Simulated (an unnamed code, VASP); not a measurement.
# Sb (linear Sb chain): VASP beside the unnamed code

One calculation is typed for both programs; each brings its own data sets. How far apart do they land? The structure shown is the end of the unnamed-code relaxation below.

Method: plane waves, with VASP 6.6.1 beside it; PBEsol, in the unnamed code.

**1. Set-up**

The cell holds 1 atom: 1 Sb. Cell: a = 7.500 Å, b = 7.500 Å, c = 2.686 Å, α = 90.0°, β = 90.0°, γ = 90.0°. Vacuum lies along a and b. The structure's axis is c.

**2. The unnamed code: relaxation, PBEsol**

The unnamed code runs on its default PAW (the set named soft_2) files.

This run makes the geometry at which the two programs are then compared.

Contents of input.yaml:

```yaml
crystal:
  lattice:
    - [7.5, 0.0, 0.0]
    - [0.0, 7.5, 0.0]
    - [0.0, 0.0, 2.5854]
  atoms:
    - { symbol: Sb, position: [0.5, 0.5, 0.0], spin: 0.3 }
magnetization:
  spin_polarized: true
kpoints:
  mp_grid: { grid: [1, 1, 31] }
scf:
  occupations: { method: fermi_dirac, width: 0.05 }
hamiltonian:
  xc: pbesol
relax:
  cell: { fix: [a, b, alpha, beta, gamma] }
  max_steps: 60
```

Command:

```console
dft run input.yaml --threads 4 --pin off --max-ram 8192MiB --backend cpu --events-out ev --progress --plain --runs-dir out
```

Numbers of over 12 decimals in the logs are rounded to 6 here.

The log of the run:

```text
Engine: dft, aarch64-unknown-linux-gnu
Pseudopotentials: kind: paw
Pseudopotential: Sb, paw, valence charge 15, recommended cutoff 420 eV (normal), Sb.paw
Functional definition: PBEsol
  exchange = pbesol_x
  correlation = pbesol_c
Crystal: 1 atoms, lattice volume = 145.429 Å³
Basis set: ecut = 420 eV, 2857 PW (Γ), exchange–correlation on 108×108×36 points (8 copies of the dense FFT grid, shifted against one another)
Bands: 12, of which v1, the nominal top of the filled ones, is band 8 counted from 1 (7 counted from 0)
Symmetry: 16 space group operations
Space group: P4/mmm (ITA 123), of the structure as read, at distance tolerance 5.3e-5 Å
Magnetic group: BNS 123.339 (UNI 999), of the structure as read, at distance tolerance 5.3e-5 Å
k-points: 16 of 31
Non-local potential: Sb, projectors of the file, l = 0: 2, l = 1: 2, l = 2: 2, l = 3: 2
PAW form: soft (Blöchl's): semilocal exchange-correlation on the pseudo side does not see the compensation charge
PAW frozen core: Sb, regenerated for the run's functional, and the local potential with it (the file was generated under x = pbe(κ = 0.804, μ = 0.219515), c = pbe(β = 0.066725))
PAW one-centre angular grid: Sb, 590 points (default); XC on 64 Gauss nodes
Initial density: superposition of atomic densities (neutral atoms: chi_scale 0, normalization atom)
Starting moments: Σ|m| = 0.3 μB on 1 of 1 site
Initial wavefunctions: pseudopotential atomic-orbital guess
Functional: x = pbesol(κ = 0.804, μ = 0.123457), c = pbesol(β = 0.046)
iter 1 solved again at ethr=6.33e-4 eV; its pass at ethr=3.10e-3 eV (dr2=9.50e-2 eV) is discarded
SCF iter   1: F=—  HF=-6406.695980 eV  |F-HF|=—  |Δ(HF+E_count)|=         —  Δρ=8.16e-3 (↑8.16e-3 ↓7.34e-3)  dr2=9.83e-2  dr2_m=6.77e-2  M=0.051 μB ∫|m|=0.051 μB  β_m=0.30  ethr=6.33e-4  ⟨swp⟩=1.0  Hψ=3478  notcnv=0
preconditioner: auto → LDOS  [metal: Δε(μ)=0.085 eV  Ē_g=9.767 eV  σ=0.050 eV  W_gap=0.38  n_scr=12 (ndim 8)  ℏωp=6.9 eV  f_vac=0.630  D(μ)=1.09/eV (n_scr^D=4)]
spin=Collinear: LDOS preconditioning applied to the charge; magnetization (m = ρ↑ − ρ↓) channel mixes plain (no charge-response kernel on spin).
SCF iter   2: F=—  HF=-6406.679058 eV  |F-HF|=—  |Δ(HF+E_count)|=   1.69e-2  Δρ=5.53e-3 (↑5.53e-3 ↓5.35e-3)  dr2=4.74e-2  dr2_m=3.39e-2  M=0.041 μB ∫|m|=0.041 μB  β_m=0.30  ethr=6.33e-4  ⟨swp⟩=2.0  Hψ=479  notcnv=0
SCF iter   3: F=—  HF=-6406.664798 eV  |F-HF|=—  |Δ(HF+E_count)|=   1.43e-2  Δρ=3.94e-3 (↑3.31e-3 ↓3.94e-3)  dr2=2.98e-3  dr2_m=1.70e-2  M=0.034 μB ∫|m|=0.034 μB  β_m=0.30  ethr=3.16e-4  ⟨swp⟩=2.7  Hψ=649  notcnv=0
SCF iter   4: F=—  HF=-6406.666628 eV  |F-HF|=—  |Δ(HF+E_count)|=   1.83e-3  Δρ=2.57e-3 (↑2.57e-3 ↓2.51e-3)  dr2=6.92e-4  dr2_m=8.51e-3  M=0.029 μB ∫|m|=0.029 μB  β_m=0.30  ethr=1.98e-5  ⟨swp⟩=2.5  Hψ=733  notcnv=0
SCF iter   5: F=—  HF=-6406.667277 eV  |F-HF|=—  |Δ(HF+E_count)|=   6.49e-4  Δρ=1.87e-3 (↑1.87e-3 ↓1.72e-3)  dr2=6.00e-5  dr2_m=4.28e-3  M=0.024 μB ∫|m|=0.024 μB  β_m=0.30  ethr=4.62e-6  ⟨swp⟩=2.0  Hψ=559  notcnv=0
SCF iter   6: F=—  HF=-6406.667657 eV  |F-HF|=—  |Δ(HF+E_count)|=   3.80e-4  Δρ=1.27e-3 (↑1.27e-3 ↓1.27e-3)  dr2=9.23e-6  dr2_m=2.15e-3  M=0.020 μB ∫|m|=0.020 μB  β_m=0.30  ethr=4.00e-7  ⟨swp⟩=2.0  Hψ=615  notcnv=0
SCF iter   7: F=—  HF=-6406.667863 eV  |F-HF|=—  |Δ(HF+E_count)|=   2.06e-4  Δρ=9.10e-4 (↑8.98e-4 ↓9.10e-4)  dr2=2.94e-6  dr2_m=1.09e-3  M=0.017 μB ∫|m|=0.017 μB  β_m=0.30  ethr=6.16e-8  ⟨swp⟩=2.0  Hψ=448  notcnv=0
Mixer restart at iter 7: flushing history
spin-set hold released at iteration 7 (site moments contracting): the magnetisation degrees of freedom join the quasi-Newton model from the next iteration; the mixer history was flushed
SCF iter   8: F=—  HF=-6406.667972 eV  |F-HF|=—  |Δ(HF+E_count)|=   1.10e-4  Δρ=6.47e-4 (↑6.41e-4 ↓6.47e-4)  dr2=1.51e-6  dr2_m=5.53e-4  M=0.015 μB ∫|m|=0.015 μB  β_m=0.65  ethr=1.96e-8  ⟨swp⟩=2.1  Hψ=486  notcnv=0
SCF iter   9: F=—  HF=-6406.668126 eV  |F-HF|=—  |Δ(HF+E_count)|=   1.54e-4  Δρ=4.58e-5 (↑4.32e-5 ↓4.58e-5)  dr2=5.91e-8  dr2_m=2.63e-6  M=0.005 μB ∫|m|=0.006 μB  β_m=0.82  ethr=1.01e-8  ⟨swp⟩=3.5  Hψ=699  notcnv=0
SCF iter  10: F=—  HF=-6406.668143 eV  |F-HF|=—  |Δ(HF+E_count)|=   1.73e-5  Δρ=2.57e-5 (↑2.45e-5 ↓2.57e-5)  dr2=9.84e-9  dr2_m=8.38e-7  M=0.003 μB ∫|m|=0.003 μB  β_m=0.91  ethr=3.94e-10  ⟨swp⟩=5.1  Hψ=1326  notcnv=0
SCF iter  11: F=—  HF=-6406.668148 eV  |F-HF|=—  |Δ(HF+E_count)|=   4.29e-6  Δρ=1.81e-6 (↑1.68e-6 ↓1.81e-6)  dr2=3.83e-9  dr2_m=2.51e-9  M=0.000 μB ∫|m|=0.000 μB  β_m=0.89  ethr=6.56e-11  ⟨swp⟩=5.2  Hψ=1332  notcnv=0
SCF iter  12: F=—  HF=-6406.668148 eV  |F-HF|=—  |Δ(HF+E_count)|=   1.33e-8  Δρ=5.35e-7 (↑5.35e-7 ↓4.59e-7)  dr2=8.04e-10  dr2_m=1.16e-10  M=0.000 μB ∫|m|=0.000 μB  β_m=0.83  ethr=2.55e-11  ⟨swp⟩=4.0  Hψ=1063  notcnv=0
[...]
the starting moments were not kept: the SCF closed with an absolute magnetisation of 8.9e-6 μB, where they sum to 0.3 μB in size (1 site). That is at most 0.1 of that sum. Measured as dr2_m measures the in/out step, that magnetisation stands 7.1e-12 eV from none, at or under the dr2_threshold of 1.0e-7 eV: it is no larger than a step whose dr2_m would equal this threshold.
SCF 3 converged in 8 iterations: F = -6406.707480 eV  dr2 = 1.37e-12
relax step   3: F+E_penalty+E_count = -6406.70748026 eV  Δ(F+E_penalty+E_count) = -9.820e-4 eV  max|allowed force component| = 0.000e0 eV/Å  Δτ_max = 0.0000 Å  P = +0.089 GPa  Ω = 151.706 Å³  energy of the carried Pulay correction = -3.132e-4 eV  fix = [a, b, alpha, beta, gamma]  reactions: a +0.207, b +0.207 GPa  (8 SCF iters, dr2 threshold 1.00e-7 eV, accepted)
[...]
relax step   4: F+E_penalty+E_count = -6406.70780280 eV  Δ(F+E_penalty+E_count) = -3.225e-4 eV  max|allowed force component| = 0.000e0 eV/Å  Δτ_max = 0.0000 Å  P = +0.136 GPa  Ω = 151.090 Å³  energy of the carried Pulay correction = -2.830e-4 eV  fix = [a, b, alpha, beta, gamma]  reactions: a +0.207, b +0.207 GPa  (8 SCF iters, dr2 threshold 5.32e-8 eV, accepted)
[...]
relax step   5: F+E_penalty+E_count = -6406.70802034 eV  Δ(F+E_penalty+E_count) = -2.175e-4 eV  max|allowed force component| = 0.000e0 eV/Å  Δτ_max = 0.0000 Å  P = +0.134 GPa  Ω = 151.090 Å³  fix = [a, b, alpha, beta, gamma]  reactions: a +0.206, b +0.206 GPa  stress off target by 1.06e-2 GPa on what of the cell is left free  SCF on the basis re-selected at this cell (its energy is not comparable with the rows above)  (6 SCF iters)
basis re-selected at this cell: Δ(F+E_penalty+E_count) = -2.175e-4 eV, ΔP = -0.002 GPa vs the last step (what re-selecting the basis moved, of the pressure what is left beyond the Pulay correction that the steps carried, after the strain that the cell walked since its last selection, with what the two solves' SCF thresholds leave and, on support functions, any second-order correction that the steps lacked; it is no measure of the basis error at this ecutwfc). This SCF's stress stands 1.06e-2 GPa from its target on what of the cell is left free (relax.cell.stress_tol is 5.00e-2 GPa) and its largest allowed force component is 0.00e0 eV/Å (relax.f_tol is 1.00e-2 eV/Å): [rest of the remark cut]
SCF converged after 6 iterations
Magnetization: 0.0000 μB (7.5000 up, 7.5000 down)
Absolute magnetization: 0.0000 μB (∫|ρ↑−ρ↓|, with the PAW one-centre terms)
Spin contamination: 0.0000 ħ² per cell (⟨S²⟩ above its minimum at these occupations)
Per-site moments (μB) at R_I (Å): [(5.964014733126432e-7, 1.107996)]
Free energy (F): -6406.708020 eV
Harris-Foulkes:  -6406.708020 eV  (|F-HF|=3.64e-12)
Internal energy: -6406.694735 eV  (E = F + TS)
E sigma→0 (E₀):  -6406.701378 eV
Entropy (-TS):   -0.013286 eV (-13.286 meV/atom)
Fermi energy:    -1.981018 eV
--- Per-component energies (eV) ---
  E_band       = -338.458844
  E_kinetic    = 206.487798
  E_local      = -3399.339860  (includes V_loc(G=0)·N_el)
  E_nonlocal   = 363.899569
  E_hartree    = 1539.273715
  E_xc         = -135.988958
  E_vxc        = -94.550483  (∫ρ·V_xc dr)
  E_paw        = -4499.320233  (= ΣΔE_a)
  E_vpaw       = -493.503269  (= ΣTr[D̂ρ^β])
  E_aug_tail   = -0.000002  (compensation charges beyond the density's cutoff)
  E_ewald      = -482.038620
  E_core_change = 0.331857  (= ΣΔE_core)
  E_smearing   = -0.013286  (= −TS)
  E_closure    = 0.000000  (closes the sum)
  Σ components = -6406.708020   (vs F -6406.708020, Δ=0.00e0)
--- Forces (eV/Å), atoms counted from 1 ---
  atom   1  Sb     0.00000000     0.00000000     0.00000000
  max |Σ_I F_I| component: 1.01e-28 eV/Å
--- Stress (GPa, compression-positive) ---
        0.205573       0.000000       0.000000
        0.000000       0.205573       0.000000
        0.000000       0.000000      -0.010635
  P = ⅓ Tr σ = 0.1335 GPa (1.335 kbar)
--- Relaxed structure (4 steps of the walk, 4 accepted, 1 SCFs on fresh bases) ---
  F+E_penalty+E_count = -6406.70802034 eV   max|allowed force component| = 0.000e0 eV/Å   (the final SCF, on the basis selected at the relaxed cell)
  cell:  # Å, volume = 151.0904 Å³
    - [7.5, 0.0, 0.0]
    - [0.0, 7.5, 0.0]
    - [0.0, 0.0, 2.686051]
  atoms:
    - { symbol: Sb, position: [0.5, 0.5, 0.0] }
```

The job ended after 6.7 s (4 threads of Arm Neoverse V2, shared host).

In the SCF lines HF is the Harris–Foulkes energy and dr2 the Hartree energy of the density residual, in eV; the loop may stop once dr2 is under the threshold and the program's other checks hold. Hψ counts applications of the Hamiltonian.

**3. VASP: single point, PBEsol**

The same cell, functional, mesh and smearing now go to VASP, with its own data sets.

Lines of VASP's logs that name or quote its potential files are left out.

Contents of INCAR:

```
SYSTEM = Sb
PREC = Accurate
ENCUT = 500
EDIFF = 1E-06
NELM = 200
ISMEAR = -1
SIGMA = 0.05
LREAL = .FALSE.
ALGO = Normal
GGA = PS
NBANDS = 9
ISPIN = 2
MAGMOM = 0
LORBIT = 11
LWAVE = .FALSE.
LCHARG = .FALSE.
ISIF = 2
LASPH = .TRUE.
GGA_COMPAT = .FALSE.
```

Contents of POSCAR:

```
Sb
1.0
    7.5000000000      0.0000000000      0.0000000000
    0.0000000000      7.5000000000      0.0000000000
    0.0000000000      0.0000000000      2.6860507528
Sb
1
Direct
    0.5000000000      0.5000000000      0.0000000000
```

Contents of KPOINTS:

```
Automatic mesh
0
Gamma
1 1 31
0 0 0
```

PAW data sets: Sb (PBE family, release 64).

Command:

```console
mpirun -np 1 vasp_std
```

The log of the run:

```text
[banner, memory and clock lines left out]
running    1 mpi-ranks, on    1 nodes
 distrk:  each k-point on    1 cores,    1 groups
 distr:  one band on    1 cores,    1 groups

 POSCAR found type information on POSCAR Sb
 POSCAR found :  1 types and       1 ions
|                                                                             |
|               ----> ADVICE to this user running VASP <----                  |
|                                                                             |
|     You enforced a specific xc type in the INCAR file but a different       |
|     [... a line on the potential file left out ...]
|     I HOPE YOU KNOW WHAT YOU ARE DOING!                                     |
|                                                                             |

 LDA part: xc-table for (Slater+PW92), standard interpolation
 POSCAR, INCAR and KPOINTS ok, starting setup
 FFT: planning ... GRIDC
 FFT: planning ... GRID_SOFT
 FFT: planning ... GRID
 WAVECAR not read
 entering main loop
       N       E                     dE             d eps       ncg     rms          rms(c)
DAV:   1     0.184287937736E+02    0.18429E+02   -0.13482E+03   576   0.301E+02
DAV:   2    -0.210629517173E+01   -0.20535E+02   -0.16612E+02   736   0.500E+01
DAV:   3    -0.320171005521E+01   -0.10954E+01   -0.10788E+01   738   0.149E+01
DAV:   4    -0.321704598336E+01   -0.15336E-01   -0.15334E-01   743   0.220E+00
DAV:   5    -0.321735298035E+01   -0.30700E-03   -0.30700E-03   728   0.302E-01    0.180E+00
DAV:   6    -0.318823938958E+01    0.29114E-01   -0.21673E-02   669   0.568E-01    0.102E+00
DAV:   7    -0.317892242383E+01    0.93170E-02   -0.25625E-02   605   0.620E-01    0.176E-01
DAV:   8    -0.317923061066E+01   -0.30819E-03   -0.45545E-03   580   0.312E-01    0.121E-01
DAV:   9    -0.317870939213E+01    0.52122E-03   -0.39540E-04   628   0.885E-02    0.613E-02
DAV:  10    -0.317867022103E+01    0.39171E-04   -0.34845E-04   576   0.704E-02    0.237E-02
DAV:  11    -0.317884964752E+01   -0.17943E-03   -0.26905E-04   576   0.643E-02    0.199E-02
DAV:  12    -0.317886084917E+01   -0.11202E-04   -0.26493E-05   596   0.252E-02    0.115E-02
DAV:  13    -0.317891281777E+01   -0.51969E-04   -0.85064E-06   576   0.175E-02    0.700E-03
DAV:  14    -0.317891374558E+01   -0.92782E-06   -0.14646E-06   641   0.512E-03
   1 F= -.31789137E+01 E0= -.31722969E+01  d E =-.132338E-01  mag=     0.0000
```

From OUTCAR (step 3):

```text
ion  position               nearest neighbor table
   1  0.500  0.500  0.000-

  LATTYP: Found a simple tetragonal cell.
 ALAT       =     7.5000000000
 C/A-ratio  =     0.3581401004

 Subroutine GETGRP returns: Found 16 space group operations
 (whereof 16 operations were pure point group operations)

The static configuration has the point symmetry D_4h.

 Found     16 irreducible k-points:

   k-points           NKPTS =     16   k-points in BZ     NKDIM =     16   number of bands    NBANDS=      9

   dimension x,y,z NGX =    56 NGY =   56 NGZ =   20
   dimension x,y,z NGXF=   112 NGYF=  112 NGZF=   40

   ENCUT  =  500.0 eV  36.75 Ry    6.06 a.u.  13.67 13.67  4.90*2*pi/ulx,y,z

   NELECT =       5.0000    total number of electrons

 k-points in reciprocal lattice and weights: Automatic mesh
   0.00000000  0.00000000  0.00000000       0.032
   0.00000000  0.00000000  0.03225806       0.065
   0.00000000  0.00000000  0.06451613       0.065
   0.00000000  0.00000000  0.09677419       0.065
   0.00000000  0.00000000  0.12903226       0.065
   0.00000000  0.00000000  0.16129032       0.065
   0.00000000  0.00000000  0.19354839       0.065
   0.00000000  0.00000000  0.22580645       0.065
   0.00000000  0.00000000  0.25806452       0.065
[...]
0.00000000  0.00000000  0.45161290       0.065
   0.00000000  0.00000000  0.48387097       0.065

 average (electrostatic) potential at core
       1 -94.8057

 E-fermi :  -2.5369

 spin component 1
 k-point     1 :       0.0000    0.0000    0.0000
  band No.  band energies     occupation
      1     -13.1144      1.00000
      2      -4.3419      1.00000
      3      -4.3419      1.00000
      4       0.8123      0.00000
      5       2.1986      0.00000
      6       3.3339      0.00000
      7       4.1543      0.00000
      8       4.1543      0.00000
    ...

 k-point     2 :       0.0000    0.0000    0.0323
  band No.  band energies     occupation
      1     -13.0921      1.00000
      2      -4.3182      1.00000
      3      -4.3182      1.00000
      4       0.8331      0.00000
      5       2.2197      0.00000
      6       3.3544      0.00000
      7       4.1762      0.00000
      8       4.1762      0.00000
    ...

 k-point     3 :       0.0000    0.0000    0.0645
  band No.  band energies     occupation
      1     -13.0251      1.00000
      2      -4.2472      1.00000
      3      -4.2472      1.00000
      4       0.8953      0.00000
      5       2.2831      0.00000
      6       3.4159      0.00000
      7       4.2419      0.00000
      8       4.2419      0.00000
    ...

 k-point     4 :       0.0000    0.0000    0.0968
  band No.  band energies     occupation
      1     -12.9132      1.00000
      2      -4.1295      1.00000
      3      -4.1295      1.00000
      4       0.9983      0.00000
      5       2.3887      0.00000
      6       3.5184      0.00000
      7       4.3510      0.00000
      8       4.3510      0.00000
    ...

 k-point     5 :       0.0000    0.0000    0.1290
  band No.  band energies     occupation
      1     -12.7562      1.00000
      2      -3.9660      1.00000
      3      -3.9660      1.00000
      4       1.1404      0.00000
      5       2.5365      0.00000
      6       3.6618      0.00000
      7       4.0273      0.00000
      8       4.5033      0.00000
    ...

 k-point     6 :       0.0000    0.0000    0.1613
  band No.  band energies     occupation
      1     -12.5536      1.00000
      2      -3.7579      1.00000
      3      -3.7579      1.00000
      4       1.3136      0.00000
      5       2.7265      0.00000
      6       2.9611      0.00000
      7       3.8462      0.00000
      8       4.6981      0.00000
    ...

  Total        0.1948161      0.1948161      0.0446280      0.0000000      0.0000000      0.0000000
  in kB        2.0658491      2.0658491      0.4732397      0.0000000      0.0000000      0.0000000
  external PRESSURE =       1.5349793 kB  Pullay stress =       0.0000000 kB

  energy-cutoff  :      500.00
  volume of cell :      151.09
      direct lattice vectors                 reciprocal lattice vectors
     7.500000000  0.000000000  0.000000000     0.133333333  0.000000000  0.000000000
     0.000000000  7.500000000  0.000000000     0.000000000  0.133333333  0.000000000
     0.000000000  0.000000000  2.686050753     0.000000000  0.000000000  0.372293784

 POSITION                                       TOTAL-FORCE (eV/Angst)
 -----------------------------------------------------------------------------------
      3.75000      3.75000      0.00000         0.000000      0.000000      0.000000
 -----------------------------------------------------------------------------------
    total drift:                               -0.000000     -0.000000      0.000000

  FREE ENERGIE OF THE ION-ELECTRON SYSTEM (eV)
  ---------------------------------------------------
  free  energy   TOTEN  =        -3.1789137456 eV

  energy  without entropy=       -3.1656799669  energy(sigma->0) =       -3.17229686

 total charge
# of ion       s       p       d       tot
------------------------------------------
    1        1.219   1.158   0.025   2.402

 magnetization (x)
# of ion       s       p       d       tot
------------------------------------------
    1       -0.000  -0.000   0.000  -0.000

[... 2 further parts left out ...]
```

This run allows spin, but its moments start at zero, where symmetry between the spins tends to hold them. Its electron count is odd, so without a moment it is a metal by construction.

**4. Side by side**

Known differences besides the potentials themselves: the data sets hold 15 valence electrons in the unnamed code (on its default PAW (the set named soft_2) files) and 5 in VASP; the cutoff is 420 eV in the unnamed code and 500 eV in VASP; the unnamed code makes its cores anew for this functional, VASP keeps those of its PBE data sets; the unnamed code's pressure holds a Pulay correction, VASP's none. Total energies have different zeros and are not compared.

The two programs side by side:

| quantity | unnamed code | VASP | difference |
| --- | --- | --- | --- |
| pressure (GPa) | 0.13 | 0.15 | -0.02 |

**5. Outcome**

| Property | Result |
| --- | --- |
| difference in pressure (single point, PBEsol) | -0.020 GPa |

In words: The difference in pressure is -0.020 GPa (single point, PBEsol), within the 1 GPa picked in this series as the mark of a large difference. The data sets hold unlike numbers of valence electrons (15 in the unnamed code and 5 in VASP), so part of the differences may come from the potentials. How closely two codes agree says nothing of how well the functional describes the real material.

[Lines on the potential files, build, host, timing and source positions are cut from VASP's logs without a mark.]

[Logs are printed without paths, hosts, clocks, repeated set-up lines and the standing remarks that a program may print on its own settings, such as how far it seeks lower states.]

[Hosts, paths, dates, database ids (printed as entryN), source tags and the programs' standing remarks are cut or masked in the printed files.]

[VASP runs that did not converge can be left out without a line of their own.]
